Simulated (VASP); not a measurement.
Data:

```
ZnS
1.0
    1.92249    -3.32985     0.00000
    1.92249     3.32985     0.00000
    0.00000     0.00000     6.29915
Zn S
2 2
Direct
  0.66667   0.33333   0.50012
  0.33333   0.66667   0.00012
  0.66667   0.33333   0.87488
  0.33333   0.66667   0.37488
```

Computed with PBE GGA, VASP's PBE PAW potentials (set 64) (plane waves; VASP 6.6.1). Numerical set-up: 480 eV cut-off, 6×6×4 Γ-centred mesh, Gaussian smearing of 0.050 eV, potentials Zn S.

Each row applies one change to this cell, which was relaxed at other settings and keeps the small stress of the first row; at a fixed cut-off the stress holds a Pulay part, so it need not integrate to ΔE exactly. Stress is in GPa, positive when the cell is compressed; gaps are those on the k-mesh, and 0.00 means metallic.

```csv
change,ΔE (meV/atom),σxx,σyy,σzz,"largest shear component, with its sign (GPa)",gap (eV)
none,0.0,0.20,0.20,0.24,0.00,2.09
biaxial strain of -1.0 % in the xy plane with the ions relaxed,…,…,…,…,…,…
biaxial strain of -0.5 % in the xy plane with the ions relaxed,0.8,1.04,1.04,0.67,0.00,2.12
shear strain γ_xz = +4.0 %,3.5,0.28,0.23,0.30,-1.39,2.04
biaxial strain of +3.0 % in the yz plane,…,…,…,…,…,…
```

Problem. What belongs in the gaps?

Solution. 
- biaxial strain of +3.0 % in the yz plane, ΔE (meV/atom): 16.2
- biaxial strain of +3.0 % in the yz plane, σxx: -1.56
- biaxial strain of +3.0 % in the yz plane, σyy: -4.14
- biaxial strain of +3.0 % in the yz plane, σzz: -4.43
- biaxial strain of +3.0 % in the yz plane, largest shear component, with its sign (GPa): 0.00
- biaxial strain of +3.0 % in the yz plane, gap (eV): 1.74
- biaxial strain of -1.0 % in the xy plane with the ions relaxed, ΔE (meV/atom): 2.8
- biaxial strain of -1.0 % in the xy plane with the ions relaxed, σxx: 1.94
- biaxial strain of -1.0 % in the xy plane with the ions relaxed, σyy: 1.94
- biaxial strain of -1.0 % in the xy plane with the ions relaxed, σzz: 1.11
- biaxial strain of -1.0 % in the xy plane with the ions relaxed, largest shear component, with its sign (GPa): 0.00
- biaxial strain of -1.0 % in the xy plane with the ions relaxed, gap (eV): 2.15

Failed runs are left out, and for metals the shear rows, which the mesh's noise covers.

The compound is ZnS in the wurtzite structure, the high-temperature form.
